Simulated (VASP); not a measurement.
OSZICAR of a VASP run on Ge (diamond):

File OSZICAR:
```
       N       E                     dE             d eps       ncg     rms          rms(c)
DAV:   1     0.139978624901E+03    0.13998E+03   -0.15318E+04  1310   0.447E+03
DAV:   2    -0.101101915779E+02   -0.15009E+03   -0.14719E+03  1260   0.543E+02
DAV:   3    -0.294387925558E+02   -0.19329E+02   -0.19092E+02  1356   0.146E+02
DAV:   4    -0.299875225964E+02   -0.54873E+00   -0.54785E+00  1498   0.285E+01
DAV:   5    -0.299955880149E+02   -0.80654E-02   -0.80645E-02  1406   0.354E+00    0.421E+00
DAV:   6    -0.273287289759E+02    0.26669E+01   -0.31381E-01  1598   0.108E+01    0.243E+00
DAV:   7    -0.278676881438E+02   -0.53896E+00   -0.52195E-01  1620   0.110E+01    0.399E-01
DAV:   8    -0.273358368359E+02    0.53185E+00   -0.11110E-01  1578   0.576E+00    0.175E-01
DAV:   9    -0.272552350307E+02    0.80602E-01   -0.90293E-02  1278   0.276E+00    0.756E-02
DAV:  10    -0.272975739727E+02   -0.42339E-01   -0.39066E-02  1260   0.202E+00    0.500E-02
DAV:  11    -0.273344321791E+02   -0.36858E-01   -0.13024E-02  1264   0.879E-01    0.440E-02
DAV:  12    -0.273350222852E+02   -0.59011E-03   -0.44520E-04  1414   0.280E-01    0.346E-02
DAV:  13    -0.273352107661E+02   -0.18848E-03   -0.55988E-05  1276   0.806E-02    0.278E-02
DAV:  14    -0.273349977776E+02    0.21299E-03   -0.58858E-04  1558   0.400E-01    0.131E-02
DAV:  15    -0.273354271755E+02   -0.42940E-03   -0.13090E-04  1260   0.121E-01    0.632E-03
DAV:  16    -0.273354262115E+02    0.96400E-06   -0.10597E-06  1222   0.127E-02
   1 F= -.22580635E+02 E0= -.22580635E+02  d E =-.225806E+02
```

**Question.** Which electronic solver shows in the log?

**Answer.** It is blocked Davidson (ALGO = Normal, or the opening steps of other solvers). The INCAR had ALGO = Normal.

**Question.** Can the final energy be trusted as converged?

**Answer.** Self-consistency was reached. It stopped with EDIFF = 1E-6, NELM = 100, NSW = 40 and EDIFFG = -0.02 after 1 ionic step (r2SCAN meta-GGA, plane waves, VASP's PBE PAW potentials (set 64)).

The compound is Ge in the diamond structure. This run is itself a relaxation under an external pressure of 20 GPa (PSTRESS = 200), so F and E0 in the last line are enthalpies: they include the PV term and lie above the energy of the last DAV step, -27.335426 eV.
